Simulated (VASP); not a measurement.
# ZnAgH3 (Pm-3m) in VASP: notebook

Runs on ZnAgH3. Level: PBEsol. Tasks: vibrations by perturbation theory.

Program: VASP 6.6.1. These are calculated values, not measurements. Logs are shortened: lines on timing, memory, paths and dates and some standing lists are left out, and cuts for length are marked.

**1. The cell of the first run**

Symmetry: Pm-3m, No. 221, cubic system. The conventional cell has a = 3.439 Å, b = 3.439 Å, c = 3.439 Å, α = 90.00°, β = 90.00°, γ = 90.00°. Within 3.2 Å of Ag (site symmetry m-3m) lie 12 H at 2.43 Å and 8 Zn at 2.98 Å. Zn (site symmetry m-3m) has 6 H at 1.72 Å within 2.3 Å. H (site symmetry 4/mmm) has 2 Zn at 1.72 Å within 2.3 Å.

**2. Vibrations by perturbation theory, PBEsol**

INCAR

```
PREC = Accurate
ENCUT = 520
EDIFF = 1E-8
ISMEAR = -1
SIGMA = 0.15
LREAL = F
LASPH = T
NELM = 60
ALGO = Normal
ISIF = 2
LWAVE = F
LCHARG = F
GGA = PS
IBRION = 8
NSW = 1
```

KPOINTS

```
Automatic mesh
0
Gamma
  10 10 10
```

POSCAR

```
ZnAgH3
1.0
    3.4391000000      0.0000000000      0.0000000000
    0.0000000000      3.4391000000      0.0000000000
    0.0000000000      0.0000000000      3.4391000000
Ag Zn H
1 1 3
Direct
    0.0000000000      0.0000000000      0.0000000000
    0.5000000000      0.5000000000      0.5000000000
    0.5000000000      0.5000000000      0.0000000000
    0.5000000000      0.0000000000      0.5000000000
    0.0000000000      0.5000000000      0.5000000000
```

Potentials or basis: VASP PAW PBE potentials, release 64 (Ag, Zn, H).

Command:

```sh
> cat potpaw_PBE.64/Ag/POTCAR potpaw_PBE.64/Zn/POTCAR potpaw_PBE.64/H/POTCAR > POTCAR
> mpirun -np 1 vasp_std > vasp.out
```

OUTCAR:

```text
PREC = Accurate
   ENCUT = 520
   EDIFF = 1E-8
   ISMEAR = -1
   LREAL = F
   LASPH = T
   NELM = 60
   ISIF = 2
   GGA = PS
   IBRION = 8
   NSW = 1

 ion  position               nearest neighbor table
   1  0.000  0.000  0.000-   2 2.98   2 2.98   2 2.98   2 2.98   2 2.98   2 2.98   2 2.98   2 2.98

   2  0.500  0.500  0.500-   3 1.72   4 1.72   5 1.72   3 1.72   4 1.72   5 1.72   1 2.98   1 2.98
                             1 2.98   1 2.98   1 2.98   1 2.98   1 2.98   1 2.98
   3  0.500  0.500  0.000-   2 1.72   2 1.72
   4  0.500  0.000  0.500-   2 1.72   2 1.72
   5  0.000  0.500  0.500-   2 1.72   2 1.72

  LATTYP: Found a simple cubic cell.
 ALAT       =     3.4391000000

  Lattice vectors:

 A1 = (   3.4391000000,   0.0000000000,   0.0000000000)
 A2 = (   0.0000000000,   3.4391000000,   0.0000000000)
 A3 = (   0.0000000000,   0.0000000000,   3.4391000000)

Analysis of symmetry for initial positions (statically):
=====================================================================
 Subroutine PRICEL returns:
 Original cell was already a primitive cell.

 Routine SETGRP: Setting up the symmetry group for a
 simple cubic supercell.

 Subroutine GETGRP returns: Found 48 space group operations
 (whereof 48 operations were pure point group operations)
 out of a pool of 48 trial point group operations.

The static configuration has the point symmetry O_h .

Analysis of symmetry for dynamics (positions and initial velocities):
=====================================================================
 Subroutine PRICEL returns:
[... 701 lines left out ...]
  ---------------------------------------------------
  free energy    TOTEN  =        -0.01785222 eV

  energy without entropy =       -0.01785221

------------------------ aborting loop because EDIFF is reached ----------------------------------------

 INTERNAL STRAIN TENSOR  FOR ION    3  DIRECTION 3   (eV/Angst):
 -----------------------------------------------------------------------------
     0.04192  0.00000  0.00000
     0.00000  0.04192  0.00000
     0.00000 -0.00000 -0.01455

 INTERNAL STRAIN TENSOR FOR ION    5 for displacements in x,y,z  (eV/Angst):
          X           Y           Z          XY          YZ          ZX
  --------------------------------------------------------------------------------
  x     0.00000     0.00000     0.00000     0.00000     0.00000     0.00000
  y     0.00000     0.00000     0.00000     0.00000     0.00000     0.00000
  z     0.00000     0.00000     0.00000     0.00000     0.00000     0.00000

 SECOND DERIVATIVES (NOT SYMMETRIZED)
 ------------------------------------
               1X          1Y          1Z          2X          2Y          2Z          3X          3Y          3Z          4X          4Y          4Z          5X          5Y          5Z
  1X     0.451432   -0.000000    0.000000    1.309418    0.000000   -0.000000    0.017491   -0.000000    0.000000    0.017491    0.000000   -0.000000   -1.795831   -0.000000    0.000000
  1Y    -0.000000    0.451432   -0.000000    0.000000    1.309418    0.000000   -0.000000    0.017491    0.000000    0.000000   -1.795831   -0.000000    0.000000    0.017491    0.000000
  1Z     0.000000    0.000000    0.451432   -0.000000   -0.000000    1.309418    0.000000    0.000000   -1.795831    0.000000   -0.000000    0.017491   -0.000000   -0.000000    0.017491
  2X     1.279689   -0.000000   -0.000000   -5.117053   -0.000000   -0.000000   -1.010058   -0.000000    0.000000   -1.010058    0.000000   -0.000000    5.857481   -0.000000   -0.000000
  2Y    -0.000000    1.279689   -0.000000   -0.000000   -5.117053   -0.000000   -0.000000   -1.010058    0.000000   -0.000000    5.857481    0.000000   -0.000000   -1.010058   -0.000000
  2Z    -0.000000   -0.000000    1.279689   -0.000000   -0.000000   -5.117053    0.000000   -0.000000    5.857481   -0.000000    0.000000   -1.010058    0.000000   -0.000000   -1.010058
  3X     0.030189    0.000000    0.000000   -0.992841    0.000000    0.000000   -0.314304    0.000000    0.000000   -0.322163    0.000000    0.000000    1.599120    0.000000    0.000000
  3Y     0.000000    0.030189    0.000000    0.000000   -0.992841    0.000000    0.000000   -0.314304    0.000000    0.000000    1.599120    0.000000    0.000000   -0.322163    0.000000
  3Z     0.000000   -0.000000   -1.799503    0.000000   -0.000000    5.883646    0.000000    0.000000   -7.280473    0.000000    0.000000    1.598165    0.000000   -0.000000    1.598165
  4X     0.030189    0.000000    0.000000   -0.992841    0.000000    0.000000   -0.322163    0.000000    0.000000   -0.314304    0.000000    0.000000    1.599120    0.000000    0.000000
  4Y    -0.000000   -1.799503   -0.000000    0.000000    5.883646   -0.000000    0.000000    1.598165   -0.000000   -0.000000   -7.280473    0.000000    0.000000    1.598165    0.000000
  4Z     0.000000    0.000000    0.030189    0.000000    0.000000   -0.992841    0.000000    0.000000    1.599120    0.000000    0.000000   -0.314304    0.000000    0.000000   -0.322163
  5X    -1.799503   -0.000000   -0.000000    5.883646    0.000000   -0.000000    1.598165    0.000000   -0.000000    1.598165    0.000000    0.000000   -7.280473   -0.000000    0.000000
  5Y     0.000000    0.030189    0.000000    0.000000   -0.992841    0.000000    0.000000   -0.322163    0.000000    0.000000    1.599120    0.000000    0.000000   -0.314304    0.000000
  5Z     0.000000    0.000000    0.030189    0.000000    0.000000   -0.992841    0.000000    0.000000    1.599120    0.000000    0.000000   -0.322163    0.000000    0.000000   -0.314304

 Eigenvectors and eigenvalues of the dynamical matrix
 ----------------------------------------------------

   1 f  =   44.355618 THz   278.694565 2PiTHz 1479.544146 cm-1   183.440012 meV
             X         Y         Z           dx          dy          dz
      0.000000  0.000000  0.000000    -0.001564    0.020686    0.000000
      1.719550  1.719550  1.719550     0.007022   -0.092854    0.000000
      1.719550  1.719550  0.000000     0.015591   -0.206160    0.000000
      1.719550  0.000000  1.719550     0.015591    0.948820   -0.000000
      0.000000  1.719550  1.719550    -0.071754   -0.206160   -0.000000
[... 105 lines left out ...]
  15 f/i=    5.015646 THz    31.514235 2PiTHz  167.303953 cm-1    20.743037 meV
             X         Y         Z           dx          dy          dz
      0.000000  0.000000  0.000000    -0.057158   -0.090183   -0.406693
      1.719550  1.719550  1.719550     0.046902    0.074002    0.333722
      1.719550  1.719550  0.000000     0.075850    0.119677    0.276056
      1.719550  0.000000  1.719550     0.075850    0.061215    0.539696
      0.000000  1.719550  1.719550     0.038797    0.119677    0.539696

--------------------------------------------------------------------------------------------------------

 ELASTIC MODULI CONTR FROM IONIC RELAXATION (kBar)
 Direction    XX          YY          ZZ          XY          YZ          ZX
 --------------------------------------------------------------------------------
 XX           0.0000      0.0000      0.0000      0.0000      0.0000      0.0000
 YY           0.0000      0.0000      0.0000      0.0000      0.0000      0.0000
 ZZ           0.0000      0.0000      0.0000      0.0000      0.0000      0.0000
 XY           0.0000      0.0000      0.0000      0.0000      0.0000      0.0000
 YZ           0.0000      0.0000      0.0000      0.0000      0.0000      0.0000
 ZX           0.0000      0.0000      0.0000      0.0000      0.0000      0.0000
 --------------------------------------------------------------------------------
```

OSZICAR:

```text
N       E                     dE             d eps       ncg     rms          rms(c)
DAV:   1     0.138107793935E+03    0.13811E+03   -0.13285E+04  1936   0.190E+03
DAV:   2    -0.746888378544E+01   -0.14558E+03   -0.14204E+03  1959   0.341E+02
DAV:   3    -0.131467092845E+02   -0.56778E+01   -0.56287E+01  2155   0.771E+01
DAV:   4    -0.131949558878E+02   -0.48247E-01   -0.47897E-01  2044   0.613E+00
[... 64 lines left out ...]
RMM:   8    -0.178522709119E-01   -0.77628E-06   -0.13856E-08  6976   0.592E-04    0.427E-05
RMM:   9    -0.178520978943E-01    0.17302E-06   -0.35541E-10  7046   0.195E-04    0.187E-05
RMM:  10    -0.178522166521E-01   -0.11876E-06    0.75202E-10  6984   0.652E-05    0.242E-06
RMM:  11    -0.178522303476E-01   -0.13696E-07    0.92081E-10  6621   0.167E-05    0.144E-06
RMM:  12    -0.178522236370E-01    0.67106E-08    0.13678E-10  5233   0.535E-06    0.297E-07
 Linear response finished
```

stdout:

```text
POSCAR found type information on POSCAR AgZnH
 POSCAR found :  3 types and       5 ions
 scaLAPACK will be used
 -----------------------------------------------------------------------------
|                                                                             |
|                                                                             |
|     You enforced a specific xc type in the INCAR file but a different       |
|     I HOPE YOU KNOW WHAT YOU ARE DOING!                                     |
|                                                                             |
 -----------------------------------------------------------------------------

 LDA part: xc-table for (Slater+PW92), standard interpolation
 POSCAR, INCAR and KPOINTS ok, starting setup
 FFT: planning ... GRIDC
 FFT: planning ... GRID_SOFT
 FFT: planning ... GRID
 WAVECAR not read
 entering main loop
 Linear response reoptimize wavefunctions to high precision
 Linear response DOF=           4
 Linear response progress:
 first order change of Fermi-energy   0.28605E-04
 force on displaced ion       1 direction 1 :   0.451   0.000  -0.000
 Linear response progress:
 first order change of Fermi-energy  -0.45797E-03
 force on displaced ion       2 direction 1 :  -5.117   0.000  -0.000
 Linear response progress:
 first order change of Fermi-energy  -0.87032E-04
 force on displaced ion       3 direction 1 :  -0.314   0.000   0.000
 Linear response progress:
 first order change of Fermi-energy   0.55124E-03
 force on displaced ion       3 direction 3 :   0.000  -0.000  -7.280
 Linear response finished
```

Wall time 11 min (1 thread of Intel Xeon 8259CL, shared host); peak memory 0.5 GiB.

Results:

```yaml
Highest_phonon_frequency_at_Γ: 1480 cm⁻¹
Most_unstable_mode: 167i cm⁻¹
```

Phonon frequencies in cm⁻¹ (negative: imaginary):
```csv
q point,frequencies
"(0.000, 0.000, 0.000)",-167 -167 -167 -46 -46 -46 -2 -2 -2 109 109 109 1480 1480 1480
```

Caveat: the cell stands under pressure or tension, which shifts response properties; some modes are imaginary; the PAW data sets were made with another functional, which shifts forces and pressure a little.

**3. Vibrations by perturbation theory, PBEsol**

This run uses another cell than the first one, of 8.93 Å³/atom.

INCAR

```
  ALGO = Normal
  EDIFF = 1E-8
  ENCUT = 520
  GGA = PS
  IBRION = 8
  ISIF = 2
  ISMEAR = -1
  LASPH = True
  LCHARG = False
  LREAL = False
  LWAVE = False
  NBANDS = 21
  NELM = 80
  NSW = 1
  PREC = Accurate
  SIGMA = 0.15
```

KPOINTS

```
k-points
0
Gamma
  10 10 10
```

POSCAR: that of step 2 with these lines changed.

```diff
@@ -2,5 +2,5 @@
 1.0
-    3.4391000000      0.0000000000      0.0000000000
-    0.0000000000      3.4391000000      0.0000000000
-    0.0000000000      0.0000000000      3.4391000000
+    3.5477000000      0.0000000000      0.0000000000
+    0.0000000000      3.5477000000      0.0000000000
+    0.0000000000      0.0000000000      3.5477000000
 Ag Zn H
```

Potentials or basis: VASP PAW PBE potentials, release 64 (Ag, Zn, H).

Command:

```sh
> cat potpaw_PBE.64/Ag/POTCAR potpaw_PBE.64/Zn/POTCAR potpaw_PBE.64/H/POTCAR > POTCAR
> mpirun -np 1 vasp_std > vasp.out
```

OUTCAR:

```text
EDIFF = 1E-8
   ENCUT = 520
   GGA = PS
   IBRION = 8
   ISIF = 2
   ISMEAR = -1
   LASPH = True
   LREAL = False
   NELM = 80
   NSW = 1
   PREC = Accurate

 ion  position               nearest neighbor table
   1  0.000  0.000  0.000-   2 3.07   2 3.07   2 3.07   2 3.07   2 3.07   2 3.07   2 3.07   2 3.07

   2  0.500  0.500  0.500-   3 1.77   4 1.77   5 1.77   3 1.77   4 1.77   5 1.77   1 3.07   1 3.07
                             1 3.07   1 3.07   1 3.07   1 3.07   1 3.07   1 3.07
   3  0.500  0.500  0.000-   2 1.77   2 1.77
   4  0.500  0.000  0.500-   2 1.77   2 1.77
   5  0.000  0.500  0.500-   2 1.77   2 1.77

  LATTYP: Found a simple cubic cell.
 ALAT       =     3.5477000000

  Lattice vectors:
[... 850 lines left out ...]
  3Z     0.000000   -0.000000   -1.493424    0.000000    0.000000    3.708782    0.000000   -0.000000   -5.204650    0.000000    0.000000    1.494645    0.000000    0.000000    1.494645
  4X    -0.224873    0.000000    0.000000   -0.636374    0.000000    0.000000   -0.275999    0.000000    0.000000   -0.358024    0.000000    0.000000    1.495269    0.000000    0.000000
  4Y    -0.000000   -1.493424   -0.000000    0.000000    3.708782    0.000000    0.000000    1.494645    0.000000    0.000000   -5.204650    0.000000    0.000000    1.494645    0.000000
  4Z     0.000000    0.000000   -0.224873    0.000000    0.000000   -0.636374    0.000000    0.000000    1.495269    0.000000    0.000000   -0.358024    0.000000    0.000000   -0.275999
  5X    -1.493424   -0.000000   -0.000000    3.708782   -0.000000    0.000000    1.494645    0.000000    0.000000    1.494645    0.000000    0.000000   -5.204650    0.000000   -0.000000
  5Y     0.000000   -0.224873    0.000000    0.000000   -0.636374    0.000000    0.000000   -0.275999    0.000000    0.000000    1.495269    0.000000    0.000000   -0.358024    0.000000
  5Z     0.000000    0.000000   -0.224873    0.000000    0.000000   -0.636374    0.000000    0.000000    1.495269    0.000000    0.000000   -0.275999    0.000000    0.000000   -0.358024

 Eigenvectors and eigenvalues of the dynamical matrix
 ----------------------------------------------------

   1 f  =   38.521024 THz   242.034734 2PiTHz 1284.923060 cm-1   159.310084 meV
             X         Y         Z           dx          dy          dz
      0.000000  0.000000  0.000000     0.017853   -0.009595    0.000066
      1.773850  1.773850  1.773850    -0.068267    0.036689   -0.000251
      1.773850  1.773850  0.000000    -0.225775    0.121338    0.003004
      1.773850  0.000000  1.773850    -0.225775   -0.439563   -0.000829
      0.000000  1.773850  1.773850     0.817901    0.121338   -0.000829
[... 105 lines left out ...]
  15 f/i=    7.649995 THz    48.066339 2PiTHz  255.176382 cm-1    31.637825 meV
             X         Y         Z           dx          dy          dz
      0.000000  0.000000  0.000000     0.052448    0.033813   -0.320892
      1.773850  1.773850  1.773850    -0.037192   -0.023977    0.227550
      1.773850  1.773850  0.000000    -0.095770   -0.061742    0.349489
      1.773850  0.000000  1.773850    -0.095770   -0.036826    0.585947
      0.000000  1.773850  1.773850    -0.057122   -0.061742    0.585947

--------------------------------------------------------------------------------------------------------

 ELASTIC MODULI CONTR FROM IONIC RELAXATION (kBar)
 Direction    XX          YY          ZZ          XY          YZ          ZX
 --------------------------------------------------------------------------------
 XX           0.0000      0.0000      0.0000      0.0000      0.0000      0.0000
 YY           0.0000      0.0000      0.0000      0.0000      0.0000      0.0000
 ZZ           0.0000      0.0000      0.0000      0.0000      0.0000      0.0000
 XY           0.0000      0.0000      0.0000      0.0000      0.0000      0.0000
 YZ           0.0000      0.0000      0.0000      0.0000      0.0000      0.0000
 ZX           0.0000      0.0000      0.0000      0.0000      0.0000      0.0000
 --------------------------------------------------------------------------------
```

OSZICAR:

```text
N       E                     dE             d eps       ncg     rms          rms(c)
DAV:   1     0.147463635332E+03    0.14746E+03   -0.12589E+04  2360   0.149E+03
DAV:   2    -0.539146419505E+01   -0.15286E+03   -0.14510E+03  2395   0.311E+02
DAV:   3    -0.132178856120E+02   -0.78264E+01   -0.77543E+01  2722   0.741E+01
DAV:   4    -0.132897870176E+02   -0.71901E-01   -0.71881E-01  2587   0.672E+00
[... 68 lines left out ...]
RMM:   7    -0.174177434857E-01    0.19917E-06   -0.43516E-08  9118   0.123E-03    0.741E-05
RMM:   8    -0.174181765335E-01   -0.43305E-06   -0.43535E-09  9176   0.306E-04    0.393E-05
RMM:   9    -0.174180891361E-01    0.87397E-07   -0.93840E-10  9366   0.115E-04    0.702E-06
RMM:  10    -0.174181352368E-01   -0.46101E-07   -0.32008E-10  9532   0.326E-05    0.224E-06
RMM:  11    -0.174181374739E-01   -0.22371E-08   -0.84581E-10  8235   0.118E-05    0.840E-07
 Linear response finished
```

Wall time 16 min (1 thread of Intel Xeon 8259CL, shared host); peak memory 0.57 GiB.

What came out:

```yaml
Highest_phonon_frequency_at_Γ: 1285 cm⁻¹
Most_unstable_mode: 255i cm⁻¹
```

Phonon frequencies in cm⁻¹ (negative: imaginary):
| q point | frequencies |
| --- | --- |
| (0.000, 0.000, 0.000) | -255 -255 -255 -1 -1 -1 114 114 114 149 149 149 1285 1285 1285 |

Caveat: the cell stands under pressure or tension, which shifts response properties; some modes are imaginary; the PAW data sets were made with another functional, which shifts forces and pressure a little.
